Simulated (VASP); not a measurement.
All values below come from LDA (Ceperley-Alder, Perdew-Zunger), VASP's LDA PAW potentials (set 64) (plane waves; VASP 6.6.1).

VASP input:

POSCAR:
```
Au
1
    0.0000000000     2.0124074368     2.0124074368
    2.0124074368     0.0000000000     2.0124074368
    2.0124074368     2.0124074368     0.0000000000
Au
1
Direct
  0.0000000000   0.0000000000   0.0000000000
```

KPOINTS:
```
Automatic mesh
0
Gamma
14 14 14
0 0 0
```

INCAR:
```
SYSTEM = Au
PREC = Accurate; ENCUT = 400; LREAL = .FALSE.
LASPH = .TRUE.
EDIFF = 1E-8; NELM = 100; ALGO = Normal
LMAXMIX = 6
ISMEAR = 1; SIGMA = 0.1
IBRION = 1; NSW = 30; ISIF = 2
EDIFFG = -0.001
LWAVE = .FALSE.; LCHARG = .FALSE.
```

POTCAR, in this order: Au (LDA.64 set). Program: vasp_std.

The resulting files:

File OSZICAR:
```
       N       E                     dE             d eps       ncg     rms          rms(c)
DAV:   1     0.302503560451E+02    0.30250E+02   -0.50192E+03  2217   0.873E+02
DAV:   2    -0.455220095326E+01   -0.34803E+02   -0.32765E+02  1962   0.174E+02
DAV:   3    -0.476317404291E+01   -0.21097E+00   -0.21088E+00  2278   0.143E+01
DAV:   4    -0.476364204977E+01   -0.46801E-03   -0.46800E-03  2110   0.692E-01
DAV:   5    -0.476364446159E+01   -0.24118E-05   -0.24116E-05  2118   0.472E-02    0.111E+01
DAV:   6    -0.446840168307E+01    0.29524E+00   -0.92622E-01  1908   0.936E+00    0.674E+00
DAV:   7    -0.444221794941E+01    0.26184E-01   -0.92290E-02  2009   0.285E+00    0.294E+00
DAV:   8    -0.443867554788E+01    0.35424E-02   -0.26502E-03  2016   0.627E-01    0.255E-01
DAV:   9    -0.443867434064E+01    0.12072E-05   -0.73698E-06  2072   0.320E-02    0.772E-03
DAV:  10    -0.443867554353E+01   -0.12029E-05   -0.87547E-07  2106   0.874E-03    0.688E-04
DAV:  11    -0.443867554959E+01   -0.60567E-08   -0.17974E-08  2131   0.135E-03
   1 F= -.44386755E+01 E0= -.44387762E+01  d E =-.443868E+01
```

File OUTCAR:
```
------------------------ aborting loop because EDIFF is reached ----------------------------------------
  FORCE on cell =-STRESS in cart. coord.  units (eV):
  Direction    XX          YY          ZZ          XY          YZ          ZX
  --------------------------------------------------------------------------------------
  Total        0.4143645      0.4143645      0.4143645     -0.0000000      0.0000000     -0.0000000
  in kB       40.7300964     40.7300964     40.7300964     -0.0000000      0.0000000     -0.0000000
  external PRESSURE =      40.7300964 kB  Pullay stress =       0.0000000 kB
  volume of cell :       16.30
      direct lattice vectors                 reciprocal lattice vectors
     0.000000000  2.012407437  2.012407437    -0.248458633  0.248458633  0.248458633
     2.012407437  0.000000000  2.012407437     0.248458633 -0.248458633  0.248458633
     2.012407437  2.012407437  0.000000000     0.248458633  0.248458633 -0.248458633
 POSITION                                       TOTAL-FORCE (eV/Angst)
 -----------------------------------------------------------------------------------
      0.00000      0.00000      0.00000         0.000000      0.000000     -0.000000
 -----------------------------------------------------------------------------------
    total drift:                               -0.000000     -0.000000     -0.000000
  FREE ENERGIE OF THE ION-ELECTRON SYSTEM (eV)
  ---------------------------------------------------
  free  energy   TOTEN  =        -4.4386755496 eV

  energy  without entropy=       -4.4389775385  energy(sigma->0) =       -4.43877621

 reached required accuracy - stopping structural energy minimisation
```
(Selected blocks of OUTCAR.)

The compound is Au in the fcc structure. This cell is one point of a volume scan, at 0.98 of the reference volume. The start is the result of an earlier pass.
